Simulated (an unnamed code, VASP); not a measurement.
**Cross-check of Pd12S (Pd(111)) between VASP and the unnamed code**

Wanted: the spread between two codes on one cell, functional and k mesh.

Calculated with the unnamed code; plane waves, with VASP 6.6.1 beside it; single point at PBEsol.

### Step 1. Set-up

The cell holds 13 atoms: 12 Pd and 1 S. Its edges and angles: a = 5.475 Å, b = 5.475 Å, c = 19.471 Å, α = 90.0°, β = 90.0°, γ = 60.0°. It derives from Pd. As first built, before any earlier steps moved the atoms (in the runner's words): S over the hcp site of Pd(111). Vacuum lies along c.

### Step 2. VASP: single point, PBEsol

A single point gives forces, pressure and levels at one fixed geometry, so differences don't come from the geometry; what else differs is listed under the comparison.

Lines of VASP's logs that name or quote its potential files are left out.

INCAR

```
SYSTEM = Pd12S
PREC = Normal
ENCUT = 320
EDIFF = 1E-06
NELM = 120
ISMEAR = 1
SIGMA = 0.15
LREAL = Auto
ALGO = Fast
GGA = PS
NBANDS = 78
LASPH = .TRUE.
LORBIT = 11
LWAVE = .FALSE.
LCHARG = .FALSE.
KPAR = 4
IDIPOL = 3
LDIPOL = .TRUE.
DIPOL = 0.5 0.5 0.516
LVHAR = .TRUE.
LVACPOTAV = .TRUE.
NEDOS = 1500
```

POSCAR

```
Pd12S
1.0
    5.4754143377      0.0000000000      0.0000000000
    2.7377071689      4.7418479127      0.0000000000
    0.0000000000      0.0000000000     19.4706570859
Pd S
12 1
Selective dynamics
Direct
    0.1666666700      0.1666666700      0.3851950100  F F F
    0.6666666700      0.1666666700      0.3851950100  F F F
    0.1666666700      0.6666666700      0.3851950100  F F F
    0.6666666700      0.6666666700      0.3851950100  F F F
    0.8327419888      0.3345160125      0.5010541205  T T T
    0.3333333300      0.3333333300      0.4991026542  T T T
    0.8327419888      0.8327419888      0.5010541205  T T T
    0.3345160125      0.8327419888      0.5010541205  T T T
    0.0000000000      0.0000000000      0.6126547035  T T T
    0.5022478914      0.9955042172      0.6173826588  T T T
    0.9955042172      0.5022478914      0.6173826588  T T T
    0.5022478914      0.5022478914      0.6173826588  T T T
    0.3333333300      0.3333333300      0.6969138363  T T T
```

KPOINTS

```
Automatic mesh
0
Gamma
6 6 1
0 0 0
```

PAW data sets: Pd and S (PBE family, release 64).

Launch:

```console
mpirun -np 4 vasp_std
```

Numbers of over 12 decimals in the logs are rounded to 6 here.

Output:

```text
[banner, memory and clock lines left out]
running    4 mpi-ranks, on    1 nodes
 distrk:  each k-point on    1 cores,    4 groups
 distr:  one band on    1 cores,    1 groups

 POSCAR found type information on POSCAR PdS
 POSCAR found :  2 types and      13 ions
|                                                                             |
|               ----> ADVICE to this user running VASP <----                  |
|                                                                             |
|     You enforced a specific xc type in the INCAR file but a different       |
|     [... a line on the potential file left out ...]
|     I HOPE YOU KNOW WHAT YOU ARE DOING!                                     |
|                                                                             |

 LDA part: xc-table for (Slater+PW92), standard interpolation
 POSCAR, INCAR and KPOINTS ok, starting setup
 FFT: planning ... GRIDC
 FFT: planning ... GRID_SOFT
 FFT: planning ... GRID
 WAVECAR not read
 entering main loop
       N       E                     dE             d eps       ncg     rms          rms(c)
DAV:   1     0.659336911620E+03    0.65934E+03   -0.44687E+04  1100   0.954E+02
DAV:   2    -0.371936541334E+02   -0.69653E+03   -0.65140E+03  1274   0.252E+02
DAV:   3    -0.757942152582E+02   -0.38601E+02   -0.35588E+02  1228   0.566E+01
DAV:   4    -0.768682514191E+02   -0.10740E+01   -0.10692E+01  1166   0.101E+01
DAV:   5    -0.769173272645E+02   -0.49076E-01   -0.49066E-01  1392   0.206E+00    0.289E+01
RMM:   6    -0.787327069255E+02   -0.18154E+01   -0.17084E+01  1155   0.155E+01    0.257E+01
RMM:   7    -0.882013579215E+02   -0.94687E+01   -0.13644E+01  1212   0.111E+01    0.287E+01
RMM:   8    -0.791339965701E+02    0.90674E+01   -0.18239E+01  1206   0.122E+01    0.201E+01
RMM:   9    -0.742045461381E+02    0.49295E+01   -0.53825E+00  1154   0.841E+00    0.999E+00
RMM:  10    -0.741704745847E+02    0.34072E-01   -0.33227E+00  1142   0.606E+00    0.119E+01
RMM:  11    -0.725982793902E+02    0.15722E+01   -0.20736E+00  1131   0.486E+00    0.399E+00
RMM:  12    -0.726409140067E+02   -0.42635E-01   -0.43283E-01  1136   0.209E+00    0.412E+00
RMM:  13    -0.725419357781E+02    0.98978E-01   -0.14793E-01  1141   0.143E+00    0.186E+00
RMM:  14    -0.725046554698E+02    0.37280E-01   -0.49131E-02  1167   0.744E-01    0.102E+00
[...]
RMM:  23    -0.724941048125E+02   -0.25843E-03   -0.64356E-05  1260   0.171E-02    0.100E-02
RMM:  24    -0.724942426870E+02   -0.13787E-03   -0.17904E-05  1115   0.953E-03    0.725E-03
RMM:  25    -0.724943818098E+02   -0.13912E-03   -0.12033E-05  1008   0.679E-03    0.537E-03
RMM:  26    -0.724944985617E+02   -0.11675E-03   -0.39592E-06   891   0.491E-03    0.551E-03
RMM:  27    -0.724945449987E+02   -0.46437E-04   -0.25431E-06   854   0.325E-03    0.273E-03
RMM:  28    -0.724945567477E+02   -0.11749E-04   -0.82269E-07   727   0.194E-03    0.219E-03
RMM:  29    -0.724945624002E+02   -0.56525E-05   -0.48173E-07   515   0.128E-03    0.189E-03
RMM:  30    -0.724945629979E+02   -0.59768E-06   -0.11184E-07   358   0.895E-04
|                                                                             |
|           W    W    AA    RRRRR   N    N  II  N    N   GGGG   !!!           |
|           W    W   A  A   R    R  NN   N  II  NN   N  G    G  !!!           |
|           W    W  A    A  R    R  N N  N  II  N N  N  G       !!!           |
|           W WW W  AAAAAA  RRRRR   N  N N  II  N  N N  G  GGG   !            |
|           WW  WW  A    A  R   R   N   NN  II  N   NN  G    G                |
|           W    W  A    A  R    R  N    N  II  N    N   GGGG   !!!           |
|                                                                             |
|     Did not find any points to average over, which means that no vacuum     |
|     field-free region was found. Please increase the size of  your cell     |
|     in the dimension of the dipole correction to obtain accurate            |
|     workfunction values.                                                    |
|                                                                             |

   1 F= -.72494563E+02 E0= -.72490763E+02  d E =-.113998E-01
```

Hardware: 4 MPI ranks of AMD EPYC 9R45 (Zen 5), shared host.

Parts of OUTCAR (step 2):

```text
ion  position               nearest neighbor table
   1  0.167  0.167  0.385-   6 2.72   4 2.74   4 2.74   2 2.74   2 2.74   3 2.74   3 2.74   5 2.76
                             8 2.76
   2  0.667  0.167  0.385-   6 2.72   3 2.74   3 2.74   1 2.74   1 2.74   4 2.74   4 2.74   5 2.76
                             7 2.76
   3  0.167  0.667  0.385-   6 2.72   2 2.74   2 2.74   4 2.74   4 2.74   1 2.74   1 2.74   8 2.76
                             7 2.76
   4  0.667  0.667  0.385-   1 2.74   1 2.74   3 2.74   3 2.74   2 2.74   2 2.74   7 2.75   8 2.75
                             5 2.75
   5  0.833  0.335  0.501-   9 2.69   8 2.73   7 2.73   6 2.74   6 2.74   8 2.75   7 2.75   4 2.75
                            12 2.75  11 2.75   2 2.76   1 2.76
   6  0.333  0.333  0.499-   1 2.72   2 2.72   3 2.72   5 2.74   8 2.74   7 2.74   7 2.74   5 2.74
                             8 2.74  11 2.81  10 2.81  12 2.81
   7  0.833  0.833  0.501-   9 2.69   8 2.73   5 2.73   6 2.74   6 2.74   8 2.75   5 2.75   4 2.75
                            10 2.75  11 2.75   3 2.76   2 2.76
   8  0.335  0.833  0.501-   9 2.69   5 2.73   7 2.73   6 2.74   6 2.74   5 2.75   7 2.75   4 2.75
                            12 2.75  10 2.75   3 2.76   1 2.76
   9  0.000  0.000  0.613-   8 2.69   5 2.69   7 2.69  12 2.74  12 2.74  10 2.74  10 2.74  11 2.74
                            11 2.74
  10  0.502  0.996  0.617-  13 2.23  11 2.70  12 2.70   9 2.74   9 2.74   7 2.75   8 2.75  11 2.77
                            12 2.77   6 2.81
  11  0.996  0.502  0.617-  13 2.23  10 2.70  12 2.70   9 2.74   9 2.74   7 2.75   5 2.75  10 2.77
                            12 2.77   6 2.81
  12  0.502  0.502  0.617-  13 2.23  11 2.70  10 2.70   9 2.74   9 2.74   5 2.75   8 2.75  11 2.77
                            10 2.77   6 2.81
  13  0.333  0.333  0.697-  11 2.23  10 2.23  12 2.23

  LATTYP: Found a hexagonal cell.
 ALAT       =     5.4754143377
 C/A-ratio  =     3.5560152867

 Subroutine GETGRP returns: Found  6 space group operations
 (whereof  6 operations were pure point group operations)

The static configuration has the point symmetry C_3v.

 Found      7 irreducible k-points:

   k-points           NKPTS =      7   k-points in BZ     NKDIM =      7   number of bands    NBANDS=     78

   dimension x,y,z NGX =    24 NGY =   24 NGZ =   90
   dimension x,y,z NGXF=    48 NGYF=   48 NGZF=  180

   ENCUT  =  320.0 eV  23.52 Ry    4.85 a.u.   7.99  7.99 28.40*2*pi/ulx,y,z

   NELECT =     126.0000    total number of electrons

 k-points in reciprocal lattice and weights: Automatic mesh
   0.00000000  0.00000000  0.00000000       0.028
   0.16666667  0.00000000  0.00000000       0.167
   0.33333333  0.00000000  0.00000000       0.167
   0.50000000 -0.00000000  0.00000000       0.083
   0.33333333  0.16666667  0.00000000       0.167
   0.50000000  0.16666667  0.00000000       0.333
  -0.33333333  0.33333333  0.00000000       0.056

 dipolmoment           0.000000      0.000000     -0.022444 electrons x Angstroem

 average (electrostatic) potential at core
       1 -79.3772       2 -79.3772       3 -79.3772       4 -79.4830       5 -79.7760
       6 -79.7705       7 -79.7760       8 -79.7760       9 -79.4430      10 -80.1971
      11 -80.1971      12 -80.1971      13 -92.1883

 E-fermi :   0.3097

 k-point     1 :       0.0000    0.0000    0.0000
  band No.  band energies     occupation
    ...
     54       0.1191      2.07030
     55       0.1847      1.99643
     56       0.1847      1.99640
     57       0.2681      1.45051
     58       0.2681      1.45044
     59       0.4557     -0.04427
     60       0.4766     -0.06643
     61       0.4766     -0.06643
     62       0.6729     -0.00327
     63       0.6729     -0.00327
    ...

 k-point     2 :       0.1667    0.0000    0.0000
  band No.  band energies     occupation
    ...
     58       0.1947      1.96218
     59       0.2119      1.88413
     60       0.2947      1.16832
     61       0.3028      1.07796
     62       0.3524      0.53934
     63       0.3697      0.38007
     64       0.4903     -0.07078
     65       0.5002     -0.07033
     66       0.7517     -0.00025
     67       1.1883     -0.00000
    ...

 k-point     3 :       0.3333    0.0000    0.0000
  band No.  band energies     occupation
    ...
     60      -0.0486      2.00375
     61       0.1707      2.03150
     62       0.1796      2.01066
     63       0.2238      1.81481
     64       0.3439      0.62564
     65       0.4389     -0.00818
     66       0.7134     -0.00094
     67       0.7806     -0.00008
     68       1.7549     -0.00000
     69       2.3752     -0.00000
    ...

  Total       -6.9254505     -6.9254505     -0.5556041     -0.0000000     -0.0000000      0.0000000
  in kB      -21.9489322    -21.9489322     -1.7608842     -0.0000000     -0.0000000      0.0000000
  external PRESSURE =     -15.2195829 kB  Pullay stress =       0.0000000 kB

  energy-cutoff  :      320.00
  volume of cell :      505.53
      direct lattice vectors                 reciprocal lattice vectors
     5.475414338  0.000000000  0.000000000     0.182634580 -0.105444124  0.000000000
     2.737707169  4.741847913  0.000000000     0.000000000  0.210888248  0.000000000
     0.000000000  0.000000000 19.470657086     0.000000000  0.000000000  0.051359335

 POSITION                                       TOTAL-FORCE (eV/Angst)
 -----------------------------------------------------------------------------------
      1.36885      0.79031      7.50000        -0.001373     -0.000793     -0.084188
      4.10656      0.79031      7.50000         0.001373     -0.000793     -0.084188
      2.73771      3.16123      7.50000         0.000000      0.001586     -0.084188
      5.47541      3.16123      7.50000        -0.000000      0.000000      0.168746
      5.47541      1.58622      9.75585        -0.000000     -0.004921      0.016354
      2.73771      1.58062      9.71786        -0.000000      0.000000      0.005299
      6.83941      3.94874      9.75585         0.004262      0.002460      0.016354
      4.11142      3.94874      9.75585        -0.004262      0.002460      0.016354
      0.00000      0.00000     11.92879        -0.000000     -0.000000     -0.023452
      5.47541      4.72053     12.02085         0.000000      0.004213      0.015882
      6.82581      2.38158     12.02085         0.003648     -0.002106      0.015882
      4.12502      2.38158     12.02085        -0.003648     -0.002106      0.015882
      2.73771      1.58062     13.56937        -0.000000     -0.000000      0.005264
 -----------------------------------------------------------------------------------
    total drift:                               -0.000073     -0.000042     -0.038495

  FREE ENERGIE OF THE ION-ELECTRON SYSTEM (eV)
  ---------------------------------------------------
  free  energy   TOTEN  =       -72.4945629979 eV

  energy  without entropy=      -72.4831632096  energy(sigma->0) =      -72.49076307

 vacuum level on the upper side and lower side of the slab         5.582         5.739

 total charge
# of ion       s       p       d       tot
------------------------------------------
    1        0.471   0.367   8.476   9.314
    2        0.471   0.367   8.476   9.314
    3        0.471   0.367   8.476   9.314
    4        0.466   0.369   8.461   9.296
    5        0.484   0.495   8.458   9.436
    6        0.468   0.487   8.452   9.407
    7        0.484   0.495   8.458   9.436
    8        0.484   0.495   8.458   9.436
    9        0.452   0.386   8.521   9.359
   10        0.511   0.533   8.483   9.527
   11        0.511   0.533   8.483   9.527
   12        0.511   0.533   8.483   9.527
   13        1.359   2.231   0.000   3.590
--------------------------------------------------
tot          7.140   7.658 101.684 116.483

[... 3 further parts left out ...]
```

(Part 1 of 2 ends here.)

[Lines on the potential files, build, host, timing and source positions are cut from VASP's logs without a mark.]

[Logs are printed without paths, hosts, clocks, repeated set-up lines and the standing remarks that a program may print on its own settings, such as how far it seeks lower states.]

[Hosts, paths, dates, database ids (printed as entryN), source tags and the programs' standing remarks are cut or masked in the printed files.]
